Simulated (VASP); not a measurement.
# ZnCd (Pm-3m) in VASP: notebook

Runs on ZnCd. Level: PBE. Tasks: single point, relaxation of cell and atoms.

Everything below comes from runs of VASP 6.6.1. Logs are shortened: lines on timing, memory, paths and dates and some standing lists are left out, and cuts for length are marked.

## (1) The cell of the first run

Symmetry: Pm-3m, No. 221, cubic system. Conventional cell: a = 3.396 Å, b = 3.396 Å, c = 3.396 Å, α = 90.00°, β = 90.00°, γ = 90.00°. Within 3.9 Å of Cd (site symmetry m-3m) lie 8 Zn at 2.94 Å and 6 Cd at 3.40 Å. Zn (site symmetry m-3m) has 8 Cd at 2.94 Å and 6 Zn at 3.40 Å within 3.9 Å.

## (2) Single point, PBE

Input file INCAR:

```
SYSTEM = ZnCd
  ALGO = Normal
  EDIFF = 1E-6
  ENCUT = 520
  GGA = PE
  ISIF = 2
  ISMEAR = -1
  LASPH = .True.
  LCHARG = .False.
  LREAL = .False.
  LWAVE = .False.
  NBANDS = 19
  NELM = 60
  PREC = Accurate
  SIGMA = 0.05
```

Input file KPOINTS:

```
k-points
0
Gamma
  8 8 8
  0 0 0
```

Input file POSCAR:

```
ZnCd
1.0
    3.3963119654      0.0000000000      0.0000000000
    0.0000000000      3.3963119654      0.0000000000
    0.0000000000      0.0000000000      3.3963119654
Cd Zn
1 1
Direct
    0.5000000000      0.5000000000      0.5000000000
    0.0000000000      0.0000000000      0.0000000000
```

Potentials or basis: VASP PAW PBE potentials, release 64 (Cd, Zn).

Launch:

```
cat potpaw_PBE.64/Cd/POTCAR potpaw_PBE.64/Zn/POTCAR > POTCAR
mpirun -np 1 vasp_std > vasp.out
```

OUTCAR:

```text
SYSTEM = ZnCd
   EDIFF = 1E-6
   ENCUT = 520
   GGA = PE
   ISIF = 2
   ISMEAR = -1
   LASPH = .True.
   LREAL = .False.
   NELM = 60
   PREC = Accurate

 ion  position               nearest neighbor table
   1  0.500  0.500  0.500-   2 2.94   2 2.94   2 2.94   2 2.94   2 2.94   2 2.94   2 2.94   2 2.94

   2  0.000  0.000  0.000-   1 2.94   1 2.94   1 2.94   1 2.94   1 2.94   1 2.94   1 2.94   1 2.94

  LATTYP: Found a simple cubic cell.
 ALAT       =     3.3963119654

  Lattice vectors:

 A1 = (   3.3963119654,   0.0000000000,   0.0000000000)
 A2 = (   0.0000000000,   3.3963119654,   0.0000000000)
 A3 = (   0.0000000000,   0.0000000000,   3.3963119654)

Analysis of symmetry for initial positions (statically):
=====================================================================
 Subroutine PRICEL returns:
 Original cell was already a primitive cell.

 Routine SETGRP: Setting up the symmetry group for a
 simple cubic supercell.

 Subroutine GETGRP returns: Found 48 space group operations
 (whereof 48 operations were pure point group operations)
 out of a pool of 48 trial point group operations.

The static configuration has the point symmetry O_h .

Analysis of symmetry for dynamics (positions and initial velocities):
=====================================================================
 Subroutine PRICEL returns:
 Original cell was already a primitive cell.

 Routine SETGRP: Setting up the symmetry group for a
 simple cubic supercell.

 Subroutine GETGRP returns: Found 48 space group operations
 (whereof 48 operations were pure point group operations)
 out of a pool of 48 trial point group operations.

The dynamic configuration has the point symmetry O_h .

 Subroutine INISYM returns: Found 48 space group operations
 (whereof 48 operations are pure point group operations),
 and found     1 'primitive' translations

----------------------------------------------------------------------------------------

                                     Primitive cell

  volume of cell :      39.1762

  direct lattice vectors                    reciprocal lattice vectors
     3.396311965  0.000000000  0.000000000     0.294437028  0.000000000  0.000000000
     0.000000000  3.396311965  0.000000000     0.000000000  0.294437028  0.000000000
     0.000000000  0.000000000  3.396311965     0.000000000  0.000000000  0.294437028

  length of vectors
     3.396311965  3.396311965  3.396311965     0.294437028  0.294437028  0.294437028

  position of ions in fractional coordinates (direct lattice)
     0.500000000  0.500000000  0.500000000
     0.000000000  0.000000000  0.000000000

  ion indices of the primitive-cell ions
   primitive index   ion index
                 1           1
                 2           2

----------------------------------------------------------------------------------------

 KPOINTS: k-points

Automatic generation of k-mesh.
 Grid dimensions read from file:
 generate k-points for:    8    8    8

 Generating k-lattice:

  Cartesian coordinates                     Fractional coordinates (reciprocal lattice)
     0.036804628  0.000000000  0.000000000     0.125000000  0.000000000  0.000000000
     0.000000000  0.036804628  0.000000000     0.000000000  0.125000000  0.000000000
     0.000000000  0.000000000  0.036804628     0.000000000  0.000000000  0.125000000

  Length of vectors
     0.036804628  0.036804628  0.036804628

  Shift w.r.t. Gamma in fractional coordinates (k-lattice)
     0.000000000  0.000000000  0.000000000

 Subroutine IBZKPT returns following result:
 ===========================================

 Found     35 irreducible k-points:

 Following reciprocal coordinates:
            Coordinates               Weight
  0.000000  0.000000  0.000000      1.000000
  0.125000  0.000000  0.000000      6.000000
  0.250000  0.000000  0.000000      6.000000
  0.375000  0.000000  0.000000      6.000000
  0.500000  0.000000  0.000000      3.000000
  0.125000  0.125000  0.000000     12.000000
[... 16 lines left out ...]
  0.375000  0.375000  0.125000     24.000000
  0.500000  0.375000  0.125000     24.000000
 [... further k-points ...]
   k-points           NKPTS =     35   k-points in BZ     NKDIM =     35   number of bands    NBANDS=     19
   number of dos      NEDOS =    301   number of ions     NIONS =      2
   total plane-waves  NPLWV =  21952
   dimension x,y,z NGX =    28 NGY =   28 NGZ =   28
   dimension x,y,z NGXF=    56 NGYF=   56 NGZF=   56
   ions per type =               1   1
   NGX,Y,Z   is equivalent  to a cutoff of  13.71, 13.71, 13.71 a.u.
   NGXF,Y,Z  is equivalent  to a cutoff of  27.41, 27.41, 27.41 a.u.
 SYSTEM =  ZnCd
   PREC   = accura    normal or accurate (medium, high low for compatibility)
   ISTART =      0    job   : 0-new  1-cont  2-samecut
   ICHARG =      2    charge: 1-file 2-atom 10-const
   ISPIN  =      1    spin polarized calculation?
   LNONCOLLINEAR =      F non collinear calculations
   LSORBIT =      F    spin-orbit coupling
   LASPH  =      T    aspherical Exc in radial PAW
   ENCUT  =  520.0 eV  38.22 Ry    6.18 a.u.   6.31  6.31  6.31*2*pi/ulx,y,z
   NELM   =     60;   NELMIN=  2; NELMDL= -5     # of ELM steps
   EDIFF  = 0.1E-05   stopping-criterion for ELM
   LREAL  =      F    real-space projection
   EDIFFG = 0.1E-04   stopping-criterion for IOM
   NSW    =      0    number of steps for IOM
   IBRION =     -1    ionic relax: 0-MD 1-quasi-New 2-CG
   NFREE  =      0    steps in history (QN), initial steepest desc. (CG)
   ISIF   =      2    stress and relaxation
   ISYM   =      2    0-nonsym 1-usesym 2-fastsym
   POTIM  = 0.5000    time-step for ionic-motion
   TEBEG  =    0.0;   TEEND  =   0.0 temperature during run
   PSTRESS=    0.0 pullay stress
   NELECT =      24.0000    total number of electrons
   NUPDOWN=      -1.0000    fix difference up-down
   EMIN   =  10.00;   EMAX   =-10.00  energy-range for DOS
   EFERMI =   0.00;   METHOD = LEGACY
   ISMEAR =    -1;   SIGMA  =   0.05  broadening in eV -4-tet -1-fermi 0-gaus
   EFERMI_NEDOS =   21; number of points for ismear=-14 and -15
   IALGO  =     38    algorithm
   IMIX   =      4    mixing-type and parameters
     AMIX     =   0.40;   BMIX     =  1.00
     AMIX_MAG =   1.60;   BMIX_MAG =  1.00
  volume/ion in A,a.u.               =      19.59       132.19
  Fermi-wavevector in a.u.,A,eV,Ry     =   1.390393  2.627462 26.302695  1.933194
  Thomas-Fermi vector in A             =   2.514333
   LORBIT       =      0    0 simple, 1 ext, 2 COOP (PROOUT), +10 PAW based schemes
   GGA     = PE    functional components
   LHFCALC =     F    Hartree Fock is set to
   AEXX    =    0.0000 exact exchange contribution
   IVDW    =     0    specifies the selected vdW correction
   LEPSILON=     F    determine dielectric tensor
   LRPA    =     F    only Hartree local field effects (RPA)
 non-spin polarized calculation
  energy-cutoff  :      520.00
  volume of cell :       39.18
 maximum number of plane-waves:      1074
 NGX is ok and might be reduce to    28
   NGX = 13   NGY = 13   NGZ = 13

 number of electron      23.9999984 magnetization

 Free energy of the ion-electron system (eV)
  ---------------------------------------------------
  ext. energy  EPLUGINS =         0.00000000
  ---------------------------------------------------
  free energy    TOTEN  =        -1.61396495 eV

  energy without entropy =       -1.61044801  energy(sigma->0) =       -1.61220648

 E-fermi :   2.5717     XC(G=0): -10.9450

 val. band max:        2.4808822302   @ k =   0.5000   0.5000   0.2500
 cond. band min:       2.6928766219   @ k =   0.2500   0.2500   0.0000
 fundamental gap:      0.2119943917
 Fermi energy:         2.5717330624

 k-point     1 :       0.0000    0.0000    0.0000
  band No.  band energies     occupation
      1      -6.7147      2.00000
      2      -6.7147      2.00000
      3      -6.4873      2.00000
      4      -6.1327      2.00000
      5      -6.1327      2.00000
      6      -6.1327      2.00000
[... 11 lines left out ...]
     18      19.4074      0.00000
     19      19.4074      0.00000

 k-point     2 :       0.1250    0.0000    0.0000
  band No.  band energies     occupation
      1      -6.6924      2.00000
      2      -6.6563      2.00000
      3      -6.2639      2.00000
      4      -6.1518      2.00000
      5      -6.1518      2.00000
      6      -6.1181      2.00000
[... 11 lines left out ...]
     18      17.7345      0.00000
     19      17.7558      0.00000

 k-point     3 :       0.2500    0.0000    0.0000
  band No.  band energies     occupation
      1      -6.6367      2.00000
      2      -6.5260      2.00000
      3      -6.1983      2.00000
      4      -6.1983      2.00000
      5      -6.0815      2.00000
      6      -5.6105      2.00000
[... 11 lines left out ...]
     18      15.1625      0.00000
     19      15.3434      0.00000

 k-point     4 :       0.3750    0.0000    0.0000
  band No.  band energies     occupation
      1      -6.5780      2.00000
      2      -6.3942      2.00000
      3      -6.2456      2.00000
      4      -6.2456      2.00000
      5      -6.0432      2.00000
      6      -4.9475      2.00000
[... 11 lines left out ...]
     18      12.7692      0.00000
     19      13.4217      0.00000

 k-point     5 :       0.5000    0.0000    0.0000
  band No.  band energies     occupation
      1      -6.5528      2.00000
      2      -6.3381      2.00000
      3      -6.2653      2.00000
      4      -6.2653      2.00000
      5      -6.0267      2.00000
      6      -4.8455      2.00000
[... 11 lines left out ...]
     18      12.1674      0.00000
     19      12.1702      0.00000
[... 334 lines left out ...]
      2      -6.4328      2.00000
      3      -6.3410      2.00000
      4      -6.2529      2.00000
      5      -6.1486      2.00000
      6      -4.8045      2.00000
[... 11 lines left out ...]
     18      14.3067      0.00000
     19      17.0598      0.00000

 k-point    22 :       0.5000    0.2500    0.1250
  band No.  band energies     occupation
      1      -6.6021      2.00000
      2      -6.4172      2.00000
      3      -6.3698      2.00000
      4      -6.2577      2.00000
      5      -6.0879      2.00000
      6      -4.7903      2.00000
[... 11 lines left out ...]
     18      14.9861      0.00000
     19      16.7457      0.00000

 k-point    23 :       0.3750    0.3750    0.1250
  band No.  band energies     occupation
      1      -6.7033      2.00000
      2      -6.4116      2.00000
      3      -6.3724      2.00000
      4      -6.3431      2.00000
      5      -5.9672      2.00000
      6      -4.8310      2.00000
[... 11 lines left out ...]
     18      13.9903      0.00000
     19      17.1920      0.00000

 k-point    24 :       0.5000    0.3750    0.1250
  band No.  band energies     occupation
      1      -6.7594      2.00000
      2      -6.4064      2.00000
      3      -6.3976      2.00000
      4      -6.3660      2.00000
      5      -5.8921      2.00000
      6      -4.8404      2.00000
[... 11 lines left out ...]
     18      13.4773      0.00000
     19      17.3106      0.00000

 [... further k-points ...]
[... 5 lines left out ...]
  --------------------------------------------------------------------------------------
  -------------------------------------------------------------------------------------
  Total        0.0493738      0.0493738      0.0493738      0.0000000      0.0000000     -0.0000000
  in kB        2.0192230      2.0192230      2.0192230      0.0000000      0.0000000     -0.0000000
  external PRESSURE =       2.0192230 kB  Pullay stress =       0.0000000 kB

 VOLUME and BASIS-vectors are now :
 -----------------------------------------------------------------------------
  energy-cutoff  :      520.00
  volume of cell :       39.18
      direct lattice vectors                 reciprocal lattice vectors
     3.396311965  0.000000000  0.000000000     0.294437028  0.000000000  0.000000000
     0.000000000  3.396311965  0.000000000     0.000000000  0.294437028  0.000000000
     0.000000000  0.000000000  3.396311965     0.000000000  0.000000000  0.294437028

 POSITION                                       TOTAL-FORCE (eV/Angst)
 -----------------------------------------------------------------------------------
      1.69816      1.69816      1.69816         0.000000      0.000000      0.000000
      0.00000      0.00000      0.00000         0.000000      0.000000      0.000000
 -----------------------------------------------------------------------------------
    total drift:                               -0.000000      0.000000      0.000000

  FREE ENERGIE OF THE ION-ELECTRON SYSTEM (eV)
  ---------------------------------------------------
  free  energy   TOTEN  =        -1.6139649516 eV

  energy  without entropy=       -1.6104480097  energy(sigma->0) =       -1.61220648
```

It took 17 s on 1 thread of Intel Xeon Platinum 8259CL at 2.50GHz (Skylake/Cascade Lake), shared host; peak memory 0.17 GiB.

What came out:

- Free energy: -1.6140 eV
- Pressure: 0.2 GPa
- Band gap on the k mesh: zero (bands 12 and 13 overlap by 4.93 eV)

Levels at points of the mesh, in eV from the Fermi level:
| k point | band 8 | band 9 | band 10 | band 11 | band 12 | band 13 | band 14 | band 15 | band 16 | band 17 |
| --- | --- | --- | --- | --- | --- | --- | --- | --- | --- | --- |
| (0.00, 0.00, 0.00) | -7.28 | -7.08 | -7.08 | -7.08 | 3.73 | 3.73 | 3.73 | 5.95 | 8.19 | 8.19 |
| (0.50, 0.00, 0.00) | -7.29 | -7.29 | -7.18 | -5.37 | -5.00 | 7.75 | 7.75 | 8.36 | 8.36 | 8.68 |
| (0.50, 0.50, 0.00) | -7.08 | -7.05 | -7.05 | -2.09 | -2.09 | -1.19 | -0.72 | 8.86 | 10.96 | 10.96 |
| (0.50, 0.50, 0.50) | -7.46 | -7.07 | -7.07 | 0.36 | 2.19 | 2.25 | 2.25 | 2.25 | 2.45 | 2.45 |

## (3) Relaxation of cell and atoms, PBE

This run uses another cell than the first one, of 16.74 Å³/atom.

Input file INCAR:

```
SYSTEM = ZnCd
ALGO = Normal
EDIFF = 1E-7
EDIFFG = -0.015
ENCUT = 600
GGA = PE
IBRION = 2
ISIF = 3
ISMEAR = -1
LASPH = .True.
LCHARG = .False.
LREAL = .False.
LWAVE = .False.
NELM = 80
NSW = 90
PREC = Accurate
SIGMA = 0.05
```

KPOINTS is that of step 2.

Input file POSCAR:

```
ZnCd
1.0
    3.2230000000      0.0000000000      0.0000000000
    0.0000000000      3.2230000000      0.0000000000
    0.0000000000      0.0000000000      3.2230000000
Cd Zn
1 1
Direct
    0.5000000000      0.5000000000      0.5000000000
    0.0000000000      0.0000000000      0.0000000000
```

Potentials or basis: VASP PAW PBE potentials, release 64 (Cd, Zn).

Launch:

```
cat potpaw_PBE.64/Cd/POTCAR potpaw_PBE.64/Zn/POTCAR > POTCAR
mpirun -np 1 vasp_std > vasp.out
```

Wall time 50 s (1 thread of Intel Xeon Platinum 8259CL at 2.50GHz (Skylake/Cascade Lake), shared host); peak memory 0.17 GiB.

Results (log left out):

```yaml
Free_energy: -1.6111 eV
Relaxed_volume: 19.64 Å³/atom
Relaxed_cell: a = 3.399 Å, b = 3.399 Å, c = 3.399 Å, α = 90.00°, β = 90.00°, γ = 90.00°
Space_group_after_relaxing_to_0.1_Å: Pm-3m (No. 221)
Energy_gained_by_relaxing: 86.4 meV/atom
Ionic_steps: 3
Pressure_after_relaxing: 0.1 GPa
Band_gap_on_the_k_mesh: zero (bands 12 and 13 overlap by 4.93 eV)
```

Step by step:
| step | energy change (eV) | largest force (eV/Å) | pressure (GPa) | volume (Å³) |
| --- | --- | --- | --- | --- |
| 1 | 0.0000 | 0.0000 | 11.32 | 33.48 |
| 2 | -0.1727 | 0.0000 | -0.28 | 39.55 |
| 3 | -0.1729 | 0.0000 | 0.06 | 39.28 |

Final structure:
```
CELL_PARAMETERS angstrom
3.39927 0.00000 0.00000
0.00000 3.39927 0.00000
0.00000 0.00000 3.39927
ATOMIC_POSITIONS crystal
Cd 0.50000 0.50000 0.50000
Zn 0.00000 0.00000 0.00000
```

Levels at points of the mesh, in eV from the Fermi level:
| k point | band 8 | band 9 | band 10 | band 11 | band 12 | band 13 | band 14 | band 15 | band 16 |
| --- | --- | --- | --- | --- | --- | --- | --- | --- | --- |
| (0.00, 0.00, 0.00) | -7.28 | -7.07 | -7.07 | -7.07 | 3.73 | 3.73 | 3.73 | 5.93 | 8.18 |
| (0.50, 0.00, 0.00) | -7.28 | -7.28 | -7.17 | -5.36 | -4.99 | 7.74 | 7.74 | 8.35 | 8.35 |
| (0.50, 0.50, 0.00) | -7.07 | -7.04 | -7.04 | -2.07 | -2.07 | -1.19 | -0.72 | 8.85 | 10.95 |
| (0.50, 0.50, 0.50) | -7.45 | -7.06 | -7.06 | 0.36 | 2.25 | 2.25 | 2.25 | 2.45 | 2.45 |

Caveat: the volume moved by over 15 % at a fixed basis, so the end points are rough.
